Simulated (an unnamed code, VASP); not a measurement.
# Li2S (fluorite-type Li2S, displaced supercell): VASP beside the unnamed code

Wanted: the spread between two codes on one cell, functional and k mesh. The structure shown is the end of the unnamed-code relaxation below.

Calculated with the unnamed code; plane waves, with VASP 6.6.1 beside it; single point at PBE.

**1. The starting structure**

The cell holds 96 atoms: 32 S and 64 Li. Its edges and angles: a = 11.420 Å, b = 11.420 Å, c = 11.420 Å, α = 90.0°, β = 90.0°, γ = 90.0°. It derives from Li2S (fluorite-type), repeated 2×2×2. As first built, before any earlier steps moved the atoms (in the runner's words): fluorite-type Li2S (a = 5.71 A), 2 x 2 x 2 conventional cells; every coordinate displaced by a Gaussian of 0.09 A. Nearest the centre at fractional (0.866, 0.617, 0.612): Li92 at 0.19 Å, S32 at 2.40 Å, S13 at 2.40 Å, S31 at 2.45 Å, S14 at 2.67 Å, Li85 at 2.72 Å, Li89 at 2.76 Å, Li79 at 2.77 Å.

**2. The unnamed code: relaxation, PBE**

The unnamed code runs on its default PAW (the set named soft_2) files.

This run makes the geometry at which the two programs are then compared.

Contents of input.yaml:

```yaml
crystal:
  lattice:
    - [11.42, 0.0, 0.0]
    - [0.0, 11.42, 0.0]
    - [0.0, 0.0, 11.42]
  atoms:
    - { symbol: S, position: [0.0016800951292825065, 0.9997655593389577, 0.006927668612173449] }
    - { symbol: Li, position: [0.12516919340976085, 0.12603468057758047, 0.12442239500249148] }
[... 2 atom lines left out ...]
    - { symbol: Li, position: [0.1309193414710887, 0.3773738994055042, 0.3690472259918143] }
    - { symbol: Li, position: [0.37409993775593947, 0.1415159117590212, 0.12944610866341377] }
[... 2 atom lines left out ...]
    - { symbol: Li, position: [0.115249181171467, 0.3725373187071447, 0.12564976635426495] }
    - { symbol: S, position: [0.24393315463360152, 0.24363020160202906, 0.986403321620772] }
[... 2 atom lines left out ...]
    - { symbol: S, position: [0.9922416038020381, 0.0002827349746880416, 0.48098048958299067] }
    - { symbol: Li, position: [0.13216894699179166, 0.12691499275245094, 0.6104527257122705] }
    - { symbol: Li, position: [0.3647236582144838, 0.3665157851650954, 0.8776852090753053] }
    - { symbol: S, position: [0.9952471654720971, 0.2413718763056965, 0.7537876858418153] }
[... 6 atom lines left out ...]
    - { symbol: Li, position: [0.36938473738886235, 0.38284467534912203, 0.631407326124344] }
    - { symbol: Li, position: [0.12478395658530288, 0.1307619274074466, 0.8755496664866048] }
[... 2 atom lines left out ...]
    - { symbol: Li, position: [0.35475457131770693, 0.890455062701611, 0.37666910118240654] }
    - { symbol: S, position: [0.9992142500811029, 0.75121484479721, 0.2368411722727108] }
    - { symbol: Li, position: [0.11765823124003551, 0.8789134611068258, 0.3760780899064405] }
    - { symbol: Li, position: [0.3728048827986026, 0.6367612903816428, 0.12147587503844647] }
    - { symbol: S, position: [0.25306267328474047, 0.5037532462416011, 0.24794942777445414] }
    - { symbol: Li, position: [0.37229542188505327, 0.6362330993653101, 0.3808278389968663] }
[... 2 atom lines left out ...]
    - { symbol: Li, position: [0.3756487407901688, 0.8704558600035476, 0.12731280439602347] }
[... 7 atom lines left out ...]
    - { symbol: S, position: [0.243593920514029, 0.5000852563031623, 0.7661616130962088] }
[... 2 atom lines left out ...]
    - { symbol: S, position: [0.25337254647347707, 0.7523006034770098, 0.503734780263225] }
[... 4 atom lines left out ...]
    - { symbol: Li, position: [0.8757458460619331, 0.3771368975632511, 0.36572445891266586] }
[... 4 atom lines left out ...]
    - { symbol: Li, position: [0.8749727787403486, 0.1207372240147951, 0.37554658604407076] }
    - { symbol: Li, position: [0.6248620419341951, 0.3731443571879628, 0.12051249813418058] }
[... 1 atom line left out ...]
    - { symbol: Li, position: [0.8671485119225373, 0.36285304801570994, 0.11352078837697821] }
    - { symbol: Li, position: [0.6263627224869442, 0.12494900591156466, 0.3798191120148346] }
[... 1 atom line left out ...]
    - { symbol: Li, position: [0.6219245245339885, 0.12974795378639703, 0.6194653549167202] }
[... 1 atom line left out ...]
    - { symbol: S, position: [0.5009271615101785, 0.2508955674477216, 0.7274280246825523] }
[... 1 atom line left out ...]
    - { symbol: Li, position: [0.8746882083210634, 0.12778152152374578, 0.6353010902352989] }
    - { symbol: S, position: [0.744594671326602, 0.9916577000651445, 0.7414033430444195] }
[... 6 atom lines left out ...]
    - { symbol: Li, position: [0.6288309067249577, 0.6356106119174241, 0.11943267586971953] }
    - { symbol: Li, position: [0.8803323062090936, 0.8717365639922633, 0.3767957883944442] }
[... 2 atom lines left out ...]
    - { symbol: Li, position: [0.8826088481898552, 0.6274701948158685, 0.13339125642438018] }
    - { symbol: S, position: [0.7581564106120653, 0.48290678804515846, 0.24681661740619104] }
[... 2 atom lines left out ...]
    - { symbol: S, position: [0.7539658634441284, 0.7508810933108797, 0.9925291449246124] }
    - { symbol: Li, position: [0.8624049779074355, 0.868531612584756, 0.13287644913876978] }
    - { symbol: Li, position: [0.6157442716061973, 0.6232422118269755, 0.3816323001295416] }
    - { symbol: S, position: [0.49600515561595104, 0.5100059227735374, 0.499704220564773] }
[... 2 atom lines left out ...]
    - { symbol: S, position: [0.49917494912821403, 0.7508446691799309, 0.7589516891231327] }
    - { symbol: Li, position: [0.6136478823059152, 0.8711276183417018, 0.8753472881364587] }
    - { symbol: Li, position: [0.8655168673616309, 0.6171732409835677, 0.611927618733384] }
    - { symbol: S, position: [0.7452566786723979, 0.5029411049549538, 0.7453817203567502] }
    - { symbol: Li, position: [0.8758884117163311, 0.6396493857065252, 0.8691932869477945] }
    - { symbol: Li, position: [0.6186023797614658, 0.8591384559360752, 0.6060448419400638] }
    - { symbol: S, position: [0.7429145801082772, 0.7560267940136527, 0.49661152167381134] }
    - { symbol: Li, position: [0.8686336911854012, 0.8737705016121653, 0.62178905140686] }
    - { symbol: Li, position: [0.6275896927105387, 0.632249130566036, 0.8644950906740317] }
kpoints:
  mp_grid:
    grid: [1, 1, 1]
hamiltonian:
  xc: pbe
scf:
  occupations:
    method: fermi_dirac
    width: 0.025
relax:
  f_tol: 0.05
  max_steps: 106
output:
  forces: true
```

The run is started by

```console
$ python substitute.py
```

This run, without the script's others, took 27 s on 4 threads of Arm Neoverse V1, shared host.

**3. VASP: single point, PBE**

The same cell, functional, mesh and smearing now go to VASP, with its own data sets and cutoff.

Lines of VASP's logs that name or quote its potential files are left out.

Contents of INCAR:

```
SYSTEM = Li2S
PREC = Accurate
ENCUT = 650
EDIFF = 1E-05
NELM = 100
ISMEAR = -1
SIGMA = 0.025
LREAL = Auto
ALGO = Fast
GGA = PE
LORBIT = 11
LWAVE = .FALSE.
LCHARG = .FALSE.
ISIF = 2
```

Contents of POSCAR:

```
Li2S
1.0
   11.4200000000      0.0000000000      0.0000000000
    0.0000000000     11.4200000000      0.0000000000
    0.0000000000      0.0000000000     11.4200000000
S Li
32 64
Direct
    0.9992200000      0.0008100000      0.9991400000
    0.9992500000      0.2507000000      0.2489500000
[... 2 atom lines left out ...]
    0.9993100000      0.0005100000      0.4989800000
    0.9993800000      0.2504900000      0.7488700000
[... 2 atom lines left out ...]
    0.9992000000      0.5006900000      0.9989000000
    0.9991700000      0.7505600000      0.2489900000
[... 2 atom lines left out ...]
    0.9995900000      0.5007300000      0.4989100000
    0.9993400000      0.7508200000      0.7491000000
    0.2492600000      0.5007400000      0.7491400000
    0.2493600000      0.7509700000      0.4991800000
[... 6 atom lines left out ...]
    0.7492300000      0.0005500000      0.7489300000
    0.7495300000      0.2506500000      0.4990400000
[... 2 atom lines left out ...]
    0.7493400000      0.5004600000      0.2490600000
    0.7492800000      0.7506700000      0.9990100000
    0.4993800000      0.5008600000      0.4992800000
    0.4992800000      0.7507600000      0.7491700000
    0.7494400000      0.5006200000      0.7489800000
    0.7491900000      0.7505700000      0.4989800000
[... 2 atom lines left out ...]
    0.1246100000      0.3757500000      0.3738300000
[... 7 atom lines left out ...]
    0.1240600000      0.3758700000      0.8740300000
[... 2 atom lines left out ...]
    0.1246000000      0.3756100000      0.6240200000
[... 4 atom lines left out ...]
    0.1240600000      0.8757700000      0.3741800000
[... 4 atom lines left out ...]
    0.1243800000      0.6258300000      0.3740400000
    0.1241700000      0.6255400000      0.6237100000
[... 1 atom line left out ...]
    0.1244700000      0.8760700000      0.8745300000
    0.3743500000      0.6261200000      0.6244800000
[... 1 atom line left out ...]
    0.1244400000      0.8754900000      0.6244800000
[... 1 atom line left out ...]
    0.1241700000      0.6260100000      0.8738600000
[... 1 atom line left out ...]
    0.8745300000      0.3756800000      0.3735500000
    0.6245700000      0.3754200000      0.3744100000
[... 6 atom lines left out ...]
    0.8741900000      0.3754900000      0.8740100000
    0.6241500000      0.3758700000      0.8741600000
[... 2 atom lines left out ...]
    0.6247200000      0.3757900000      0.6242400000
    0.8746600000      0.3754600000      0.6238200000
[... 2 atom lines left out ...]
    0.8744000000      0.8756500000      0.3742100000
    0.6243700000      0.8753700000      0.3736300000
    0.8744700000      0.6255300000      0.1242900000
    0.8742700000      0.6253600000      0.3740700000
[... 2 atom lines left out ...]
    0.6240000000      0.6253300000      0.3741900000
    0.6243100000      0.6256600000      0.6242600000
    0.8743500000      0.8757800000      0.8742500000
    0.6240800000      0.8756200000      0.8738600000
    0.8742400000      0.6255700000      0.6239400000
    0.8742100000      0.6258600000      0.8740800000
    0.6244100000      0.8753000000      0.6234200000
    0.8742100000      0.8756300000      0.6241300000
    0.6244400000      0.6257600000      0.8738500000
```

Contents of KPOINTS:

```
Automatic mesh
0
Gamma
1 1 1
0 0 0
```

PAW data sets: S and Li_sv (PBE family, release 64).

The run is started by

```console
$ export OMP_NUM_THREADS=5
$ mpirun -np 1 vasp_gam
```

The program printed:

```text
[banner, memory and clock lines left out]
running    1 mpi-ranks, on    1 nodes
[...]
Offloading initialized ...    1 GPUs detected
[...]
LDA part: xc-table for (Slater+PW92), standard interpolation
 POSCAR, INCAR and KPOINTS ok, starting setup
[...]
entering main loop
       N       E                     dE             d eps       ncg     rms          rms(c)
DAV:   1     0.468445054514E+04    0.46845E+04   -0.20683E+05   490   0.199E+03
DAV:   2     0.490211903879E+03   -0.41942E+04   -0.39478E+04   602   0.517E+02
DAV:   3    -0.256782485606E+03   -0.74699E+03   -0.71663E+03   675   0.161E+02
DAV:   4    -0.371832993851E+03   -0.11505E+03   -0.11456E+03   796   0.659E+01
[...]
RMM:  28    -0.383637450985E+03   -0.16075E-04   -0.20094E-04   605   0.251E-02    0.454E-03
RMM:  29    -0.383637464841E+03   -0.13855E-04   -0.12649E-04   553   0.219E-02    0.250E-03
RMM:  30    -0.383637471666E+03   -0.68249E-05   -0.83068E-05   505   0.203E-02
   1 F= -.38363747E+03 E0= -.38363747E+03  d E =-.498783E-11
```

From OUTCAR (step 3):

```text
  Total       -2.2076388     -2.1928428     -2.1059427     -0.1141471     -0.1549965      0.1525324
  in kB       -2.3748725     -2.3589556     -2.2654726     -0.1227940     -0.1667378      0.1640871
  external PRESSURE =      -2.3331002 kB  Pullay stress =       0.0000000 kB

 POSITION                                       TOTAL-FORCE (eV/Angst)
 -----------------------------------------------------------------------------------
     11.41109      0.00925     11.41018         0.004242     -0.003689      0.002166
     11.41144      2.86299      2.84301         0.001820      0.000799     -0.001280
      2.84586      0.01073      2.84552        -0.003214     -0.000735     -0.003624
      2.84575      2.86436     11.40927         0.005576      0.002304      0.006437
     11.41212      0.00582      5.69835         0.003236      0.003603      0.011782
     11.41292      2.86060      8.55210         0.004424      0.004886      0.009030
      2.85020      0.01051      8.55392        -0.007094     -0.010383      0.012438
      2.84940      2.86345      5.69904        -0.003347     -0.000229      0.009882
     11.41086      5.71788     11.40744        -0.001313      0.002286      0.003822
     11.41052      8.57140      2.84347         0.004527      0.005435      0.011538
      2.84815      5.72051      2.84461         0.000338     -0.004810      0.001259
      2.84621      8.57608     11.41155         0.001431     -0.009621     -0.004649
     11.41532      5.71834      5.69755        -0.008478     -0.008698      0.006431
[...]
-----------------------------------------------------------------------------------
    total drift:                               -0.116026      0.110039     -0.106175

  FREE ENERGIE OF THE ION-ELECTRON SYSTEM (eV)
  ---------------------------------------------------
  free  energy   TOTEN  =      -383.6374716655 eV

  energy  without entropy=     -383.6374716655  energy(sigma->0) =     -383.63747167

[... 3 further parts left out ...]
[key lines of the parts left out:]
E-fermi :   2.1190
```

The run ends at a pressure of -0.23 GPa, with forces up to 0.023 eV/Å.

**4. Comparison**

Known differences besides the potentials themselves: VASP leaves aspherical gradient terms in its spheres out (LASPH is not set), the unnamed code keeps them. Total energies have different zeros and are not compared.

Both answers:

```tsv
quantity	unnamed code	VASP	difference
gap on the k mesh (eV)	3.390	3.388	+0.002
```

At this near-relaxed geometry the largest component of a force difference is 6 meV/Å. A gap on the mesh is an upper bound, since the band edges may lie between its points.

**5. Outcome**

```yaml
difference_in_gap_on_the_k_mesh_single_point_pbe: 0.0017 eV
```

**Reading.** The difference in gap on the k mesh is 0.0017 eV (single point, PBE), within the 0.08 eV picked in this series as the mark of a large difference. Such differences can come from data sets, numerical settings and the points named under the comparisons, not from the functional's error against experiment.

[Lines on the potential files, build, host, timing and source positions are cut from VASP's logs without a mark.]

[Logs are printed without paths, hosts, clocks, repeated set-up lines and the standing remarks that a program may print on its own settings, such as how far it seeks lower states.]

[Hosts, paths, dates, database ids (printed as entryN), source tags and the programs' standing remarks are cut or masked in the printed files.]
